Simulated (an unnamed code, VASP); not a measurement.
**YbHRh3: VASP beside the unnamed code**

```xyz
5
Lattice="4.9302 0.0000 0.0000 0.0000 4.9302 0.0000 0.0000 0.0000 4.9302" Properties=species:S:1:pos:R:3 pbc="T T T"
Yb    0.0000    0.0000    0.0000
H     2.4651    2.4651    2.4651
Rh    2.4651    0.0000    0.0000
Rh    0.0000    2.4651    0.0000
Rh    0.0000    0.0000    2.4651
```

Alike in both runs: functional PBE; k mesh 8 × 8 × 8; occupations gaussian, width 0.1 eV; collinear spin.

The unnamed code relaxed the structure, and its values are those at the end. VASP's run is a single point on that final structure, the one shown.

|  | VASP | unnamed code |
| --- | --- | --- |
| version | VASP 6.6.1 | unnamed code |
| potentials or method | VASP PAW PBE potentials, release 64 (Yb, H, Rh_pv) | scalar-relativistic, plane waves, PAW |
| plane-wave cutoff (eV) | 520 | 420 |
| valence electrons in the cell | 70 | 76 |

|  | VASP | unnamed code | unnamed code less VASP |
| --- | --- | --- | --- |
| gap on the k mesh at the Fermi level (eV) | none | none | - |
| pressure (GPa) | 0.5 | 0.0 | -0.47 |
| net moment per atom (μB) | 0.76 | 0.75 | -0.001 |
| size of the moment on the site where the two differ most (μB) | 0.21 | 0.48 | +0.270 |

Site moments also hang on the region over which each program counts them. A gap of «none» marks a metal or a gap that the smearing closes. The two sets of potentials don't hold the same shells in valence.

Caveats: spin-orbit coupling is left out, which moves the levels of the heavy elements; without U or exact exchange the f levels are misplaced, which can close gaps and shift moments and volumes. The state reached can hang on the start; a lower one may exist.

Run times:

|  | VASP | unnamed code |
| --- | --- | --- |
| wall time | not given | 5.9 min |
| run on | 1 core | 1 thread |
| processor | Intel Xeon Platinum 8259CL (Skylake/Cascade Lake) | Arm Neoverse N1 |
| launch command | `mpirun -np 1 vasp_std > vasp.out` | `dft run input.yaml --threads 1 --pin off --max-ram 2048MiB --backend cpu --events-out ev --progress --plain --runs-dir out` |

Each time is that of a single run on a shared host, so it is rough. The unnamed code's time covers its whole relaxation, of 4 steps. The unnamed code was a development build.
